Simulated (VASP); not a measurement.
OSZICAR of a VASP run on SrF2 (space group Fm-3m):

### OSZICAR
```
       N       E                     dE             d eps       ncg     rms          rms(c)
DAV:   1     0.127097758540E+03    0.12710E+03   -0.12368E+04  1944   0.119E+03
DAV:   2    -0.137946280954E+02   -0.14089E+03   -0.13803E+03  2440   0.281E+02
DAV:   3    -0.184569082212E+02   -0.46623E+01   -0.46576E+01  2704   0.554E+01
DAV:   4    -0.185871551312E+02   -0.13025E+00   -0.13024E+00  2672   0.693E+00
DAV:   5    -0.185889820238E+02   -0.18269E-02   -0.18269E-02  2680   0.718E-01    0.147E+01
DAV:   6    -0.170903340488E+02    0.14986E+01   -0.75278E+00  1920   0.186E+01    0.124E+01
DAV:   7    -0.170825865125E+02    0.77475E-02   -0.20292E-01  2816   0.375E+00    0.646E+00
DAV:   8    -0.170982230402E+02   -0.15637E-01   -0.39959E-02  2456   0.238E+00    0.523E-01
DAV:   9    -0.171058748938E+02   -0.76519E-02   -0.10231E-02  2496   0.697E-01    0.359E-01
DAV:  10    -0.171071386826E+02   -0.12638E-02   -0.12009E-03  2144   0.259E-01    0.947E-02
DAV:  11    -0.171073095338E+02   -0.17085E-03   -0.16199E-04  2216   0.882E-02    0.211E-02
DAV:  12    -0.171073247603E+02   -0.15227E-04   -0.25991E-05  2472   0.348E-02    0.203E-02
DAV:  13    -0.171073245641E+02    0.19619E-06   -0.30040E-06  2328   0.136E-02
   1 F= -.17107325E+02 E0= -.17107325E+02  d E =-.565031E-11
```

Question: Which electronic solver shows in the log?

Answer: It is blocked Davidson (ALGO = Normal, or the opening steps of other solvers). The INCAR had ALGO = Normal.

Question: Can the final energy be trusted as converged?

Answer: Self-consistency was reached. It stopped with EDIFF = 1E-6, NELM = 100 (PBE GGA, plane waves, VASP's PBE PAW potentials (set 64)).

The structure comes from a computed database's SrF2 entry; how it stands against other phases isn't given here. The cell was not relaxed at this level.
